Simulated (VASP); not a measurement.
Data:

```yaml
crystal:
  lattice:
    - [6.30427, 0.00000, 0.00000]
    - [0.00000, 3.84860, 0.00000]
    - [0.00000, 0.00000, 31.77725]
  atoms:
    - { symbol: Zn, position: [0.04540, 0.00000, 0.71138] }
    - { symbol: Zn, position: [0.48248, 0.50000, 0.69639] }
    - { symbol: Zn, position: [0.99558, 0.50000, 0.62111] }
    - { symbol: Zn, position: [0.49265, 0.00000, 0.58868] }
    - { symbol: Zn, position: [0.99807, 0.00000, 0.51682] }
    - { symbol: Zn, position: [0.49807, 0.50000, 0.48318] }
    - { symbol: Zn, position: [0.99265, 0.50000, 0.41132] }
    - { symbol: Zn, position: [0.49558, 0.00000, 0.37889] }
    - { symbol: Zn, position: [0.98248, 0.00000, 0.30361] }
    - { symbol: Zn, position: [0.54540, 0.50000, 0.28862] }
    - { symbol: S, position: [0.38160, 0.00000, 0.73255] }
    - { symbol: S, position: [0.86712, 0.50000, 0.69214] }
    - { symbol: S, position: [0.37036, 0.50000, 0.62382] }
    - { symbol: S, position: [0.86928, 0.00000, 0.58683] }
    - { symbol: S, position: [0.37247, 0.00000, 0.51810] }
    - { symbol: S, position: [0.87247, 0.50000, 0.48190] }
    - { symbol: S, position: [0.36928, 0.50000, 0.41317] }
    - { symbol: S, position: [0.87036, 0.00000, 0.37618] }
    - { symbol: S, position: [0.36712, 0.00000, 0.30786] }
    - { symbol: S, position: [0.88160, 0.50000, 0.26745] }
```

Level of theory: PBE GGA, VASP's PBE PAW potentials (set 64) (plane waves; VASP 6.6.1). Settings: PREC = Normal, LREAL = Auto, 400 eV cut-off, 3×5×1 Γ-centred mesh, Gaussian smearing of 0.050 eV, potentials Zn S.

Question: Predict the energy per atom (σ→0), band gap (on the k-mesh) with the smallest direct gap where there is one.

Answer: 
band gap (on the k-mesh): 2.15 eV
smallest direct gap (on the k-mesh): 2.15 eV
energy per atom (σ→0): -324.6 kJ/mol of atoms

Only differences to runs with the same potentials and settings are physical.

The cell is a thin slab with vacuum, built from ZnS (wurtzite, the high-temperature form): (100) face.
